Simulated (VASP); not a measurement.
# ZnCdO2 (P-4m2) in VASP: single point with r2SCAN

Aim: the single point of ZnCdO2 with r2SCAN.

Everything below comes from runs of VASP 6.6.1. Logs are shortened: lines on timing, memory, paths and dates and some standing lists are left out, and cuts for length are marked.

## Step 1: The cell of the first run

Symmetry: P-4m2, No. 115, tetragonal system. The conventional cell has a = 3.366 Å, b = 3.366 Å, c = 4.894 Å, α = 90.00°, β = 90.00°, γ = 90.00°. Zn (site symmetry -4m2) has 4 O at 1.98 Å within 2.6 Å. Within 2.6 Å of O (site symmetry 2mm) lie 2 Zn at 1.98 Å and 2 Cd at 2.19 Å. Cd (site symmetry -4m2) has 4 O at 2.19 Å within 2.9 Å.

## Step 2: Single point, r2SCAN

POSCAR

```
ZnCdO2
1.0
    3.3659724086      0.0000000000      0.0000000000
    0.0000000000      3.3659724086      0.0000000000
    0.0000000000      0.0000000000      4.8935024628
Zn O Cd
1 2 1
Direct
    0.0000000000      0.0000000000      0.0000000000
    0.0000000000      0.5000000000      0.2148355517
    0.5000000000      0.0000000000      0.7851644483
    0.5000000000      0.5000000000      0.5000000000
```

INCAR.step1

```
SYSTEM = ZnCdO2
PREC     = Accurate       ! precision mode
ENCUT    = 660            ! plane-wave cutoff, eV
ISMEAR   = -1             ! smearing method
SIGMA    = 0.02           ! smearing width, eV
LREAL    = .FALSE.        ! projectors in reciprocal space
LASPH    = .TRUE.         ! aspherical terms in the spheres
NELM     = 120            ! most SCF steps
NBANDS   = 26             ! bands
GGA      = PE             ! functional
ALGO     = Normal         ! electronic algorithm
EDIFF    = 1E-5           ! SCF threshold, eV
LWAVE    = .TRUE.         ! write WAVECAR
LCHARG   = .FALSE.        ! write CHGCAR
GGA_COMPAT= .FALSE.
```

INCAR.step2

```
SYSTEM = ZnCdO2
PREC     = Accurate       ! precision mode
ENCUT    = 660            ! plane-wave cutoff, eV
EDIFF    = 1E-6           ! SCF threshold, eV
ISMEAR   = -1             ! smearing method
SIGMA    = 0.02           ! smearing width, eV
LREAL    = .FALSE.        ! projectors in reciprocal space
LASPH    = .TRUE.         ! aspherical terms in the spheres
NELM     = 120            ! most SCF steps
ALGO     = Normal         ! electronic algorithm
ISIF     = 2              ! what is computed and relaxed
LWAVE    = .FALSE.        ! write WAVECAR
LCHARG   = .FALSE.        ! write CHGCAR
METAGGA  = R2SCAN         ! meta-GGA
LMIXTAU  = .TRUE.       
NBANDS   = 26             ! bands
ISTART   = 1            
GGA_COMPAT= .FALSE.
```

KPOINTS

```
Automatic mesh
0
G
  6 6 4
  0 0 0
```

Potentials or basis: VASP PAW PBE potentials, release 64 (Zn, O, Cd).

Started as:

```
cat potpaw_PBE.64/Zn/POTCAR potpaw_PBE.64/O/POTCAR potpaw_PBE.64/Cd/POTCAR > POTCAR
cp INCAR.step1 INCAR
mpirun -np 1 vasp_std > vasp.out
cp INCAR.step2 INCAR
mpirun -np 1 vasp_std > vasp.out
```

OUTCAR:

```text
SYSTEM = ZnCdO2
   PREC = Accurate
   ENCUT = 660
   EDIFF = 1E-6
   ISMEAR = -1
   LREAL = .FALSE.
   LASPH = .TRUE.
   NELM = 120
   ISIF = 2
   METAGGA = R2SCAN
   ISTART = 1

 ion  position               nearest neighbor table
   1  0.000  0.000  0.000-   2 1.98   3 1.98   2 1.98   3 1.98   4 3.41   4 3.41   4 3.41   4 3.41
                             4 3.41   4 3.41   4 3.41   4 3.41
   2  0.000  0.500  0.215-   1 1.98   1 1.98   4 2.19   4 2.19
   3  0.500  0.000  0.785-   1 1.98   1 1.98   4 2.19   4 2.19
   4  0.500  0.500  0.500-   2 2.19   3 2.19   3 2.19   2 2.19   1 3.41   1 3.41   1 3.41   1 3.41
                             1 3.41   1 3.41   1 3.41   1 3.41

  LATTYP: Found a simple tetragonal cell.
 ALAT       =     3.3659724086
 C/A-ratio  =     1.4538153819

  Lattice vectors:

 A1 = (   3.3659724086,   0.0000000000,   0.0000000000)
 A2 = (   0.0000000000,   3.3659724086,   0.0000000000)
 A3 = (   0.0000000000,   0.0000000000,   4.8935024628)

Analysis of symmetry for initial positions (statically):
=====================================================================
 Subroutine PRICEL returns:
 Original cell was already a primitive cell.

 Routine SETGRP: Setting up the symmetry group for a
 simple tetragonal supercell.

 Subroutine GETGRP returns: Found  8 space group operations
 (whereof  8 operations were pure point group operations)
 out of a pool of 16 trial point group operations.

The static configuration has the point symmetry D_2d.

Analysis of symmetry for dynamics (positions and initial velocities):
=====================================================================
 Subroutine PRICEL returns:
 Original cell was already a primitive cell.

 Routine SETGRP: Setting up the symmetry group for a
 simple tetragonal supercell.

 Subroutine GETGRP returns: Found  8 space group operations
 (whereof  8 operations were pure point group operations)
 out of a pool of 16 trial point group operations.

The dynamic configuration has the point symmetry D_2d.

 Subroutine INISYM returns: Found  8 space group operations
 (whereof  8 operations are pure point group operations),
 and found     1 'primitive' translations

----------------------------------------------------------------------------------------

                                     Primitive cell

  volume of cell :      55.4423

  direct lattice vectors                    reciprocal lattice vectors
     3.365972409  0.000000000  0.000000000     0.297090968  0.000000000  0.000000000
     0.000000000  3.365972409  0.000000000     0.000000000  0.297090968  0.000000000
     0.000000000  0.000000000  4.893502463     0.000000000  0.000000000  0.204352610

  length of vectors
     3.365972409  3.365972409  4.893502463     0.297090968  0.297090968  0.204352610

  position of ions in fractional coordinates (direct lattice)
     0.000000000  0.000000000  0.000000000
     0.000000000  0.500000000  0.214835552
     0.500000000  0.000000000  0.785164448
     0.500000000  0.500000000  0.500000000

  ion indices of the primitive-cell ions
   primitive index   ion index
                 1           1
                 2           2
                 3           3
                 4           4

----------------------------------------------------------------------------------------

 KPOINTS: Automatic mesh

Automatic generation of k-mesh.
 Grid dimensions read from file:
 generate k-points for:    6    6    4

 Generating k-lattice:

  Cartesian coordinates                     Fractional coordinates (reciprocal lattice)
     0.049515161  0.000000000  0.000000000     0.166666667  0.000000000  0.000000000
     0.000000000  0.049515161  0.000000000     0.000000000  0.166666667  0.000000000
     0.000000000  0.000000000  0.051088152     0.000000000  0.000000000  0.250000000

  Length of vectors
     0.049515161  0.049515161  0.051088152

  Shift w.r.t. Gamma in fractional coordinates (k-lattice)
     0.000000000  0.000000000  0.000000000

 Subroutine IBZKPT returns following result:
 ===========================================

 Found     30 irreducible k-points:

 Following reciprocal coordinates:
            Coordinates               Weight
  0.000000  0.000000  0.000000      1.000000
  0.166667  0.000000  0.000000      4.000000
  0.333333  0.000000  0.000000      4.000000
  0.500000  0.000000  0.000000      2.000000
  0.166667  0.166667  0.000000      4.000000
  0.333333  0.166667  0.000000      8.000000
[... 16 lines left out ...]
  0.333333  0.000000  0.500000      4.000000
  0.500000  0.000000  0.500000      2.000000
 [... further k-points ...]
   k-points           NKPTS =     30   k-points in BZ     NKDIM =     30   number of bands    NBANDS=     26
   number of dos      NEDOS =    301   number of ions     NIONS =      4
   total plane-waves  NPLWV =  32928
   dimension x,y,z NGX =    28 NGY =   28 NGZ =   42
   dimension x,y,z NGXF=    56 NGYF=   56 NGZF=   84
   ions per type =               1   2   1
   NGX,Y,Z   is equivalent  to a cutoff of  13.83, 13.83, 14.27 a.u.
   NGXF,Y,Z  is equivalent  to a cutoff of  27.66, 27.66, 28.54 a.u.
 SYSTEM =  ZnCdO2
   PREC   = accura    normal or accurate (medium, high low for compatibility)
   ISTART =      1    job   : 0-new  1-cont  2-samecut
   ICHARG =      0    charge: 1-file 2-atom 10-const
   ISPIN  =      1    spin polarized calculation?
   LNONCOLLINEAR =      F non collinear calculations
   LSORBIT =      F    spin-orbit coupling
   LASPH  =      T    aspherical Exc in radial PAW
   ENCUT  =  660.0 eV  48.51 Ry    6.96 a.u.   7.05  7.05 10.25*2*pi/ulx,y,z
   NELM   =    120;   NELMIN=  2; NELMDL=  0     # of ELM steps
   EDIFF  = 0.1E-05   stopping-criterion for ELM
   LREAL  =      F    real-space projection
   EDIFFG = 0.1E-04   stopping-criterion for IOM
   NSW    =      0    number of steps for IOM
   IBRION =     -1    ionic relax: 0-MD 1-quasi-New 2-CG
   NFREE  =      0    steps in history (QN), initial steepest desc. (CG)
   ISIF   =      2    stress and relaxation
   ISYM   =      2    0-nonsym 1-usesym 2-fastsym
   POTIM  = 0.5000    time-step for ionic-motion
   TEBEG  =    0.0;   TEEND  =   0.0 temperature during run
   PSTRESS=    0.0 pullay stress
   NELECT =      36.0000    total number of electrons
   NUPDOWN=      -1.0000    fix difference up-down
   EMIN   =  10.00;   EMAX   =-10.00  energy-range for DOS
   EFERMI =   0.00;   METHOD = LEGACY
   ISMEAR =    -1;   SIGMA  =   0.02  broadening in eV -4-tet -1-fermi 0-gaus
   EFERMI_NEDOS =   21; number of points for ismear=-14 and -15
   IALGO  =     38    algorithm
   IMIX   =      4    mixing-type and parameters
     AMIX     =   0.40;   BMIX     =  1.00
     AMIX_MAG =   1.60;   BMIX_MAG =  1.00
  volume/ion in A,a.u.               =      13.86        93.54
  Fermi-wavevector in a.u.,A,eV,Ry     =   1.417627  2.678927 27.343176  2.009667
  Thomas-Fermi vector in A             =   2.538838
   LORBIT       =      0    0 simple, 1 ext, 2 COOP (PROOUT), +10 PAW based schemes
   METAGGA = R2SCAN    functional components
   LHFCALC =     F    Hartree Fock is set to
   AEXX    =    0.0000 exact exchange contribution
   IVDW    =     0    specifies the selected vdW correction
   LEPSILON=     F    determine dielectric tensor
   LRPA    =     F    only Hartree local field effects (RPA)
 non-spin polarized calculation
  energy-cutoff  :      660.00
  volume of cell :       55.44
 maximum number of plane-waves:      2152
   NGX = 15   NGY = 15   NGZ = 21

 number of electron      35.9999991 magnetization

 Free energy of the ion-electron system (eV)
  ---------------------------------------------------
  ext. energy  EPLUGINS =         0.00000000
  ---------------------------------------------------
  free energy    TOTEN  =       -46.42516948 eV

  energy without entropy =      -46.42516858  energy(sigma->0) =      -46.42516903

 E-fermi :   0.7599     XC(G=0): -11.2750

 val. band max:        0.5701508946   @ k =   0.0000   0.0000   0.0000
 cond. band min:       0.9348314278   @ k =   0.0000   0.0000   0.0000
 fundamental gap:      0.3646805332
 Fermi energy:         0.7599172307

 k-point     1 :       0.0000    0.0000    0.0000
  band No.  band energies     occupation
      1     -17.9271      2.00000
      2     -17.2992      2.00000
      3      -6.7691      2.00000
      4      -6.5579      2.00000
      5      -6.5579      2.00000
      6      -6.5576      2.00000
[... 18 lines left out ...]
     25      14.3475      0.00000
     26      15.2592      0.00000

 k-point     2 :       0.1667    0.0000    0.0000
  band No.  band energies     occupation
      1     -17.8478      2.00000
      2     -17.3040      2.00000
      3      -6.7661      2.00000
      4      -6.5969      2.00000
      5      -6.5285      2.00000
      6      -6.3417      2.00000
[... 18 lines left out ...]
     25      14.1662      0.00000
     26      15.1212      0.00000

 k-point     3 :       0.3333    0.0000    0.0000
  band No.  band energies     occupation
      1     -17.6583      2.00000
      2     -17.3417      2.00000
      3      -6.7890      2.00000
      4      -6.5136      2.00000
      5      -6.4648      2.00000
      6      -6.1483      2.00000
[... 18 lines left out ...]
     25      14.4862      0.00000
     26      15.1068      0.00000

 k-point     4 :       0.5000    0.0000    0.0000
  band No.  band energies     occupation
      1     -17.4908      2.00000
      2     -17.4318      2.00000
      3      -6.7348      2.00000
      4      -6.5303      2.00000
      5      -6.4268      2.00000
      6      -6.2248      2.00000
[... 18 lines left out ...]
     25      14.4488      0.00000
     26      15.1008      0.00000
[... 496 lines left out ...]
      1     -17.7031      2.00000
      2     -17.4434      2.00000
      3      -6.8965      2.00000
      4      -6.5351      2.00000
      5      -6.5246      2.00000
      6      -6.3026      2.00000
[... 18 lines left out ...]
     25      13.6518      0.00000
     26      14.9580      0.00000

 k-point    23 :       0.3333    0.0000    0.5000
  band No.  band energies     occupation
      1     -17.5773      2.00000
      2     -17.4148      2.00000
      3      -6.7193      2.00000
      4      -6.4909      2.00000
      5      -6.4017      2.00000
      6      -6.1759      2.00000
[... 18 lines left out ...]
     25      14.1138      0.00000
     26      14.5863      0.00000

 k-point    24 :       0.5000    0.0000    0.5000
  band No.  band energies     occupation
      1     -17.4916      2.00000
      2     -17.4225      2.00000
      3      -6.6542      2.00000
      4      -6.4714      2.00000
      5      -6.2814      2.00000
      6      -6.2540      2.00000
[... 18 lines left out ...]
     25      14.3597      0.00000
     26      14.5897      0.00000

 [... further k-points ...]
[... 5 lines left out ...]
  --------------------------------------------------------------------------------------
  -------------------------------------------------------------------------------------
  Total        0.3226335      0.3226335      0.4293650      0.0000000      0.0000000      0.0000000
  in kB        9.3235031      9.3235031     12.4078447      0.0000000      0.0000000      0.0000000
  external PRESSURE =      10.3516170 kB  Pullay stress =       0.0000000 kB

 VOLUME and BASIS-vectors are now :
 -----------------------------------------------------------------------------
  energy-cutoff  :      660.00
  volume of cell :       55.44
      direct lattice vectors                 reciprocal lattice vectors
     3.365972409  0.000000000  0.000000000     0.297090968  0.000000000  0.000000000
     0.000000000  3.365972409  0.000000000     0.000000000  0.297090968  0.000000000
     0.000000000  0.000000000  4.893502463     0.000000000  0.000000000  0.204352610

 POSITION                                       TOTAL-FORCE (eV/Angst)
 -----------------------------------------------------------------------------------
      0.00000      0.00000      0.00000        -0.000000     -0.000000      0.000000
      0.00000      1.68299      1.05130         0.000000     -0.000000     -0.068011
      1.68299      0.00000      3.84220         0.000000     -0.000000      0.068011
      1.68299      1.68299      2.44675         0.000000      0.000000      0.000000
 -----------------------------------------------------------------------------------
    total drift:                               -0.000000      0.000000      0.000000

  FREE ENERGIE OF THE ION-ELECTRON SYSTEM (eV)
  ---------------------------------------------------
  free  energy   TOTEN  =       -46.4251694819 eV

  energy  without entropy=      -46.4251685796  energy(sigma->0) =      -46.42516903
```

Wall time 2.9 min (1 thread of Intel Xeon 8481C, shared host); peak memory 0.23 GiB.

What came out:

```yaml
Free_energy: -46.4252 eV
Pressure: 1.0 GPa
Largest_force: 0.068 eV/Å
Band_gap_on_the_k_mesh: 0.36 eV
```

Forces on the atoms (eV/Å):
```
Zn   0.000  0.000  0.000
O    0.000  0.000 -0.068
O    0.000  0.000  0.068
Cd   0.000  0.000  0.000
```

Levels at points of the mesh, in eV from the valence-band top:
| k point | band 15 | band 16 | band 17 | band 18 | band 19 | band 20 | band 21 | band 22 |
| --- | --- | --- | --- | --- | --- | --- | --- | --- |
| (0.00, 0.00, 0.00) | -2.09 | -0.15 | 0.00 | 0.00 | 0.36 | 5.64 | 8.71 | 11.39 |
| (0.50, 0.00, 0.00) | -2.33 | -1.58 | -0.89 | -0.63 | 5.22 | 5.38 | 8.53 | 10.00 |
| (0.50, 0.50, 0.00) | -2.07 | -2.07 | -2.05 | -2.01 | 5.41 | 5.41 | 8.23 | 9.73 |
| (0.00, 0.00, 0.50) | -1.26 | -1.26 | -0.70 | -0.70 | 3.17 | 3.85 | 10.18 | 10.87 |
| (0.50, 0.00, 0.50) | -1.00 | -0.92 | -0.61 | -0.56 | 4.99 | 5.03 | 7.66 | 8.18 |
| (0.50, 0.50, 0.50) | -2.65 | -2.65 | -2.01 | -1.89 | 7.19 | 7.19 | 8.20 | 9.68 |

Caveat: semilocal functionals underestimate gaps, and a narrow one can read as zero; the PAW data sets were made with another functional, which shifts forces and pressure a little.
